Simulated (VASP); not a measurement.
Input for VASP

KPOINTS:
```
Automatic mesh
0
Gamma
6 6 6
0 0 0
```

### INCAR
```
SYSTEM = EuS
PREC = Accurate
ENCUT = 400
EDIFF = 1E-6
NELM = 100
ALGO = Normal
LREAL = .FALSE.
LASPH = .TRUE.
ISMEAR = 0
SIGMA = 0.05
GGA = PE
LMAXMIX = 6
LWAVE = .FALSE.
LCHARG = .FALSE.
ISIF = 2
IBRION = 0
NSW = 3
TEBEG = 300
```

File POSCAR:
```
EuS
1
    0.0000000000     3.0447000000     3.0447000000
    3.0447000000     0.0000000000     3.0447000000
    3.0447000000     3.0447000000     0.0000000000
Eu S
1 1
Direct
  0.0000000000   0.0000000000   0.0000000000
  0.5000000000   0.5000000000   0.5000000000
```

POTCAR, in this order: Eu_2 S (PBE.64 set). Program: vasp_std.

What VASP printed:

Task: Read input and log: which fault does this run have?
A. IBRION is misspelt, so VASP ignores the line and takes its default
B. the lattice was typed in bohr, and VASP reads ångström
C. molecular dynamics (IBRION = 0) was asked for without POTIM
D. LSORBIT needs the non-collinear program vasp_ncl

Result: C, molecular dynamics (IBRION = 0) was asked for without POTIM. VASP stops with an error: Fatal error! IBRION=0, but no entry for POTIM on file INCAR. MUST be specified! ----> I REFUSE TO CONTINUE WITH THIS SICK JOB ... BYE!!! <----

To mend it, set POTIM to the time step in fs (1 to 2 fs suits most solids). The plain static run on this cell (PBE GGA, plane waves, VASP's PBE PAW potentials (set 64)) converges, and its OSZICAR ends with
```
   1 F= -.10541433E+02 E0= -.10541433E+02  d E =-.212643E-13
```

The compound is EuS in the rock salt structure. The cell was not relaxed at this level. The 4f electrons are frozen in the core of the lanthanide potential, so 4f levels, which can set the real gap, and their magnetism are missing.
